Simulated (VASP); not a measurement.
# Si (Pm-3n) in VASP: notebook

The runs below take Si through single point, relaxation of cell and atoms, with RPBE.

All numbers are computed with VASP 6.6.1; they aren't measurements. Logs are shortened: lines on timing, memory, paths and dates and some standing lists are left out, and cuts for length are marked.

**1. The structure**

It takes space group Pm-3n (No. 223, cubic). The conventional cell has a = 4.935 Å, b = 4.935 Å, c = 4.935 Å, α = 90.00°, β = 90.00°, γ = 90.00°. Around Si (site symmetry m-3) lie 12 Si at 2.76 Å. Si (site symmetry -4m2) has 6 Si at 2.47 to 2.76 Å as nearest neighbours.

The cell was built by a generator and needn't be a form met in nature.

**2. Single point, RPBE**

INCAR reads:

```
PREC     = Accurate       # precision mode
ENCUT    = 520            # plane-wave cutoff, eV
EDIFF    = 1E-7           # SCF threshold, eV
ISMEAR   = -1             # smearing method
SIGMA    = 0.1            # smearing width, eV
LREAL    = False          # projectors in reciprocal space
LASPH    = True           # aspherical terms in the spheres
NELM     = 80             # most SCF steps
ALGO     = Normal         # electronic algorithm
ISIF     = 2              # what is computed and relaxed
LWAVE    = False          # write WAVECAR
LCHARG   = False          # write CHGCAR
GGA      = RP             # functional
NBANDS   = 26             # bands
```

KPOINTS reads:

```
Automatic mesh
0
Gamma
  5 5 5
```

POSCAR reads:

```
Si
1.0
    4.9351923036      0.0000000000      0.0000000000
    0.0000000000      4.9351923036      0.0000000000
    0.0000000000      0.0000000000      4.9351923036
Si
8
Direct
    1.0000000000      1.0000000000      0.0000000000
    0.5000000000      0.5000000000      0.5000000000
    0.2500000000      1.0000000000      0.5000000000
    0.7500000000      1.0000000000      0.5000000000
    0.5000000000      0.2500000000      1.0000000000
    0.5000000000      0.7500000000      1.0000000000
    0.0000000000      0.5000000000      0.2500000000
    1.0000000000      0.5000000000      0.7500000000
```

Potentials or basis: VASP PAW PBE potentials, release 64 (Si).

Run with:

```bash
cat potpaw_PBE.64/Si/POTCAR > POTCAR
mpirun -np 1 vasp_std > vasp.out
```

OUTCAR:

```text
PREC = Accurate
   ENCUT = 520
   EDIFF = 1E-7
   ISMEAR = -1
   LREAL = False
   LASPH = True
   NELM = 80
   ISIF = 2
   GGA = RP

 ion  position               nearest neighbor table
   1  0.000  0.000  0.000-   3 2.76   4 2.76   5 2.76   6 2.76   7 2.76   8 2.76   3 2.76   4 2.76
                             7 2.76   8 2.76   5 2.76   6 2.76
   2  0.500  0.500  0.500-   3 2.76   4 2.76   5 2.76   6 2.76   7 2.76   8 2.76   5 2.76   6 2.76
                             3 2.76   4 2.76   7 2.76   8 2.76
   3  0.250  0.000  0.500-   4 2.47   4 2.47   1 2.76   1 2.76   2 2.76   2 2.76   8 3.02   5 3.02
                             5 3.02   6 3.02   6 3.02   7 3.02   8 3.02   7 3.02
   4  0.750  0.000  0.500-   3 2.47   3 2.47   1 2.76   1 2.76   2 2.76   2 2.76   8 3.02   5 3.02
                             5 3.02   6 3.02   6 3.02   7 3.02   8 3.02   7 3.02
   5  0.500  0.250  0.000-   6 2.47   6 2.47   1 2.76   2 2.76   2 2.76   1 2.76   8 3.02   4 3.02
                             3 3.02   4 3.02   3 3.02   7 3.02   7 3.02   8 3.02
   6  0.500  0.750  0.000-   5 2.47   5 2.47   1 2.76   2 2.76   2 2.76   1 2.76   8 3.02   4 3.02
                             3 3.02   4 3.02   3 3.02   7 3.02   7 3.02   8 3.02
   7  0.000  0.500  0.250-   8 2.47   8 2.47   1 2.76   2 2.76   1 2.76   2 2.76   3 3.02   4 3.02
                             5 3.02   3 3.02   4 3.02   6 3.02   5 3.02   6 3.02
   8  0.000  0.500  0.750-   7 2.47   7 2.47   1 2.76   2 2.76   1 2.76   2 2.76   3 3.02   4 3.02
                             5 3.02   3 3.02   4 3.02   6 3.02   5 3.02   6 3.02

  LATTYP: Found a simple cubic cell.
 ALAT       =     4.9351923036

  Lattice vectors:

 A1 = (   4.9351923036,   0.0000000000,   0.0000000000)
 A2 = (   0.0000000000,   4.9351923036,   0.0000000000)
 A3 = (   0.0000000000,   0.0000000000,   4.9351923036)

Analysis of symmetry for initial positions (statically):
=====================================================================
 Subroutine PRICEL returns:
 Original cell was already a primitive cell.

 Routine SETGRP: Setting up the symmetry group for a
 simple cubic supercell.

 Subroutine GETGRP returns: Found 48 space group operations
 (whereof 24 operations were pure point group operations)
 out of a pool of 48 trial point group operations.

The static configuration has the point symmetry T_h .
 The point group associated with its full space group is O_h .

Analysis of symmetry for dynamics (positions and initial velocities):
=====================================================================
 Subroutine PRICEL returns:
 Original cell was already a primitive cell.

 Routine SETGRP: Setting up the symmetry group for a
 simple cubic supercell.

 Subroutine GETGRP returns: Found 48 space group operations
 (whereof 24 operations were pure point group operations)
 out of a pool of 48 trial point group operations.

The dynamic configuration has the point symmetry T_h .
 The point group associated with its full space group is O_h .

 Subroutine INISYM returns: Found 48 space group operations
 (whereof 24 operations are pure point group operations),
 and found     1 'primitive' translations

----------------------------------------------------------------------------------------

                                     Primitive cell

  volume of cell :     120.2022

  direct lattice vectors                    reciprocal lattice vectors
     4.935192304  0.000000000  0.000000000     0.202626349  0.000000000  0.000000000
     0.000000000  4.935192304  0.000000000     0.000000000  0.202626349  0.000000000
     0.000000000  0.000000000  4.935192304     0.000000000  0.000000000  0.202626349

  length of vectors
     4.935192304  4.935192304  4.935192304     0.202626349  0.202626349  0.202626349

  position of ions in fractional coordinates (direct lattice)
     0.000000000  0.000000000  0.000000000
     0.500000000  0.500000000  0.500000000
     0.250000000  0.000000000  0.500000000
     0.750000000  0.000000000  0.500000000
     0.500000000  0.250000000  0.000000000
     0.500000000  0.750000000  0.000000000
     0.000000000  0.500000000  0.250000000
     0.000000000  0.500000000  0.750000000

  ion indices of the primitive-cell ions
   primitive index   ion index
                 1           1
                 2           2
                 3           3
                 4           4
                 5           5
                 6           6
                 7           7
                 8           8

----------------------------------------------------------------------------------------

 KPOINTS: Automatic mesh

Automatic generation of k-mesh.
 Grid dimensions read from file:
 generate k-points for:    5    5    5

 Generating k-lattice:

  Cartesian coordinates                     Fractional coordinates (reciprocal lattice)
     0.040525270  0.000000000  0.000000000     0.200000000  0.000000000  0.000000000
     0.000000000  0.040525270  0.000000000     0.000000000  0.200000000  0.000000000
     0.000000000  0.000000000  0.040525270     0.000000000  0.000000000  0.200000000

  Length of vectors
     0.040525270  0.040525270  0.040525270

  Shift w.r.t. Gamma in fractional coordinates (k-lattice)
     0.000000000  0.000000000  0.000000000

 Subroutine IBZKPT returns following result:
 ===========================================

 Found     10 irreducible k-points:

 Following reciprocal coordinates:
            Coordinates               Weight
  0.000000  0.000000  0.000000      1.000000
  0.200000  0.000000  0.000000      6.000000
  0.400000  0.000000  0.000000      6.000000
  0.200000  0.200000  0.000000     12.000000
  0.400000  0.200000  0.000000     24.000000
  0.400000  0.400000  0.000000     12.000000
  0.200000  0.200000  0.200000      8.000000
  0.400000  0.200000  0.200000     24.000000
  0.400000  0.400000  0.200000     24.000000
  0.400000  0.400000  0.400000      8.000000
   k-points           NKPTS =     10   k-points in BZ     NKDIM =     10   number of bands    NBANDS=     26
   number of dos      NEDOS =    301   number of ions     NIONS =      8
   total plane-waves  NPLWV =  64000
   dimension x,y,z NGX =    40 NGY =   40 NGZ =   40
   dimension x,y,z NGXF=    80 NGYF=   80 NGZF=   80
   ions per type =               8
   NGX,Y,Z   is equivalent  to a cutoff of  13.47, 13.47, 13.47 a.u.
   NGXF,Y,Z  is equivalent  to a cutoff of  26.95, 26.95, 26.95 a.u.
 SYSTEM =  unknown system
   PREC   = accura    normal or accurate (medium, high low for compatibility)
   ISTART =      0    job   : 0-new  1-cont  2-samecut
   ICHARG =      2    charge: 1-file 2-atom 10-const
   ISPIN  =      1    spin polarized calculation?
   LNONCOLLINEAR =      F non collinear calculations
   LSORBIT =      F    spin-orbit coupling
   LASPH  =      T    aspherical Exc in radial PAW
   ENCUT  =  520.0 eV  38.22 Ry    6.18 a.u.   9.18  9.18  9.18*2*pi/ulx,y,z
   NELM   =     80;   NELMIN=  2; NELMDL= -5     # of ELM steps
   EDIFF  = 0.1E-06   stopping-criterion for ELM
   LREAL  =      F    real-space projection
   EDIFFG = 0.1E-05   stopping-criterion for IOM
   NSW    =      0    number of steps for IOM
   IBRION =     -1    ionic relax: 0-MD 1-quasi-New 2-CG
   NFREE  =      0    steps in history (QN), initial steepest desc. (CG)
   ISIF   =      2    stress and relaxation
   ISYM   =      2    0-nonsym 1-usesym 2-fastsym
   POTIM  = 0.5000    time-step for ionic-motion
   TEBEG  =    0.0;   TEEND  =   0.0 temperature during run
   PSTRESS=    0.0 pullay stress
   NELECT =      32.0000    total number of electrons
   NUPDOWN=      -1.0000    fix difference up-down
   EMIN   =  10.00;   EMAX   =-10.00  energy-range for DOS
   EFERMI =   0.00;   METHOD = LEGACY
   ISMEAR =    -1;   SIGMA  =   0.10  broadening in eV -4-tet -1-fermi 0-gaus
   EFERMI_NEDOS =   21; number of points for ismear=-14 and -15
   IALGO  =     38    algorithm
   IMIX   =      4    mixing-type and parameters
     AMIX     =   0.40;   BMIX     =  1.00
     AMIX_MAG =   1.60;   BMIX_MAG =  1.00
  volume/ion in A,a.u.               =      15.03       101.40
  Fermi-wavevector in a.u.,A,eV,Ry     =   1.053143  1.990152 15.090365  1.109111
  Thomas-Fermi vector in A             =   2.188253
   LORBIT       =      0    0 simple, 1 ext, 2 COOP (PROOUT), +10 PAW based schemes
   GGA     = RP    functional components
   LHFCALC =     F    Hartree Fock is set to
   AEXX    =    0.0000 exact exchange contribution
   IVDW    =     0    specifies the selected vdW correction
   LEPSILON=     F    determine dielectric tensor
   LRPA    =     F    only Hartree local field effects (RPA)
 non-spin polarized calculation
  energy-cutoff  :      520.00
  volume of cell :      120.20
 maximum number of plane-waves:      3257
 NGX is ok and might be reduce to    40
   NGX = 19   NGY = 19   NGZ = 19

 number of electron      32.0000001 magnetization

 Free energy of the ion-electron system (eV)
  ---------------------------------------------------
  ext. energy  EPLUGINS =         0.00000000
  ---------------------------------------------------
  free energy    TOTEN  =       -36.44353585 eV

  energy without entropy =      -36.31449025  energy(sigma->0) =      -36.37901305

 E-fermi :   9.7208     XC(G=0): -11.0237

 val. band max:        9.6948888448   @ k =   0.4000   0.4000   0.4000
 cond. band min:       9.7314888888   @ k =   0.2000   0.0000   0.0000
 fundamental gap:      0.0366000440
 Fermi energy:         9.7208144891

 k-point     1 :       0.0000    0.0000    0.0000
  band No.  band energies     occupation
      1      -4.3827      2.00000
      2       0.9612      2.00000
      3       0.9612      2.00000
      4       1.0211      2.00000
      5       2.0590      2.00000
      6       2.0590      2.00000
[... 18 lines left out ...]
     25      12.9454      0.00000
     26      12.9454      0.00000
[... 238 lines left out ...]
      4      -0.3600      2.00000
      5       0.7587      2.00000
      6       0.7587      2.00000
[... 18 lines left out ...]
     25      12.8718      0.00000
     26      13.2090      0.00000

------------------------ aborting loop because EDIFF is reached ----------------------------------------

  FORCE on cell =-STRESS in cart. coord.  units (eV):
  Direction    XX          YY          ZZ          XY          YZ          ZX
  --------------------------------------------------------------------------------------
  -------------------------------------------------------------------------------------
  Total       -0.2936565     -0.2936565     -0.2936565     -0.0000000      0.0000000     -0.0000000
  in kB       -3.9141538     -3.9141538     -3.9141538     -0.0000000      0.0000000     -0.0000000
  external PRESSURE =      -3.9141538 kB  Pullay stress =       0.0000000 kB

 VOLUME and BASIS-vectors are now :
 -----------------------------------------------------------------------------
  energy-cutoff  :      520.00
  volume of cell :      120.20
      direct lattice vectors                 reciprocal lattice vectors
     4.935192304  0.000000000  0.000000000     0.202626349  0.000000000  0.000000000
     0.000000000  4.935192304  0.000000000     0.000000000  0.202626349  0.000000000
     0.000000000  0.000000000  4.935192304     0.000000000  0.000000000  0.202626349

 POSITION                                       TOTAL-FORCE (eV/Angst)
 -----------------------------------------------------------------------------------
      0.00000      0.00000      0.00000        -0.000000     -0.000000     -0.000000
      2.46760      2.46760      2.46760        -0.000000     -0.000000     -0.000000
      1.23380      0.00000      2.46760         0.000000     -0.000000      0.000000
      3.70139      0.00000      2.46760        -0.000000      0.000000      0.000000
      2.46760      1.23380      0.00000        -0.000000     -0.000000      0.000000
      2.46760      3.70139      0.00000        -0.000000      0.000000      0.000000
      0.00000      2.46760      1.23380         0.000000     -0.000000     -0.000000
      0.00000      2.46760      3.70139         0.000000      0.000000     -0.000000
 -----------------------------------------------------------------------------------
    total drift:                                0.000000      0.000000      0.000000

  FREE ENERGIE OF THE ION-ELECTRON SYSTEM (eV)
  ---------------------------------------------------
  free  energy   TOTEN  =       -36.4435358517 eV

  energy  without entropy=      -36.3144902520  energy(sigma->0) =      -36.37901305
```

It took 28 s on 1 thread of Intel Xeon Platinum 8259CL at 2.50GHz (Skylake/Cascade Lake), shared host; peak memory 0.22 GiB.

Results:

```
Free energy            : -36.4435 eV
Pressure               : -0.4 GPa
Band gap on the k mesh : none (metal or under the smearing width)
```

Caveat: the PAW data sets were made with another functional, which shifts forces and pressure a little.

**3. Single point, RPBE**

INCAR reads:

```
SYSTEM = Si
PREC = Accurate ; ENCUT = 520
EDIFF = 1E-6 ; ISMEAR = -1
SIGMA = 0.1 ; LREAL = .False.
LASPH = .True. ; NELM = 80
ALGO = Normal ; ISIF = 2
LWAVE = .False. ; LCHARG = .False.
GGA = RP ; NBANDS = 26
```

KPOINTS reads:

```
regular mesh
0
Gamma
  7 7 7
  0 0 0
```

POSCAR is that of step 2.

Potentials or basis: VASP PAW PBE potentials, release 64 (Si).

Run with:

```bash
cat potpaw_PBE.64/Si/POTCAR > POTCAR
mpirun -np 1 vasp_std > vasp.out
```

Run time: 42 s. Hardware: 1 thread of Intel Xeon Platinum 8259CL at 2.50GHz (Skylake/Cascade Lake), shared host; peak memory 0.23 GiB.

The run converged. Its results:

```yaml
Free_energy: -36.3531 eV
Pressure: -0.2 GPa
Band_gap_on_the_k_mesh: none (metal or under the smearing width)
```

Levels at points of the mesh, in eV from the Fermi level:
```tsv
k point	band 14	band 15	band 16	band 17	band 18	band 19
(0.00, 0.00, 0.00)	-2.14	-2.14	-2.14	-1.48	-1.48	-1.48
```

Caveat: the PAW data sets were made with another functional, which shifts forces and pressure a little.

[end of part 1 of 2]
